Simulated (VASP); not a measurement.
Input:

```
CELL_PARAMETERS angstrom
      3.47457     0.00000     0.00000
     -1.73729     3.00907     0.00000
      0.00000     0.00000     5.48009
ATOMIC_POSITIONS crystal
  Pt 0.00899 0.99595 0.00113
  S  0.66468 0.33404 0.78238
  S  0.32633 0.67001 0.21649
```

The numbers are results of PBE GGA, VASP's PBE PAW potentials (set 64) (plane waves; VASP 6.6.1), not measurements. Run with EDIFF = 1E-03, 300 eV cut-off, 7×7×4 Γ-centred mesh, Fermi-Dirac smearing of 0.010 eV, potentials Pt S.

At this cut-off the stress carries a Pulay error, which pulls relaxed volumes low.

**Question.** The ions are relaxed. Give the cell that the relaxation ends in.

**Answer.** 
```
CELL_PARAMETERS angstrom
      3.47457     0.00000     0.00000
     -1.73729     3.00907     0.00000
      0.00000     0.00000     5.48009
ATOMIC_POSITIONS crystal
  Pt 0.99986 0.99991 0.00008
  S  0.66683 0.33366 0.76744
  S  0.33331 0.66644 0.23249
```
Space group P-3m1 (164), at a tolerance of 0.03 Å.

**Question.** How much energy does the relaxation gain?

**Answer.** The energy (σ→0) changes by -49.3 meV/atom, in 5 ionic steps.

| step | E(σ→0) (eV) | max force (eV/Å) | pressure (GPa) | volume (Å³) |
|---|---|---|---|---|
| 1 | -15.2084 | 1.678 | 12.76 | 57.30 |
| 2 | -15.3338 | 0.759 | 6.38 | 57.30 |
| 3 | -15.3361 | 0.576 | 7.72 | 57.30 |
| 4 | -15.3561 | 0.037 | 5.45 | 57.30 |
| 5 | -15.3561 | 0.017 | 5.26 | 57.30 |

The structure comes from a computed database's PtS2 entry; how it stands against other phases isn't given here. In the starting cell atoms are displaced from their ideal sites. This run relaxes the ions in a fixed cell. The run is one of a series of settings (EDIFF = 1E-03, EDIFFG = -0.03, IBRION = 2, NSW = 50 against the base run), some of them coarse on purpose.
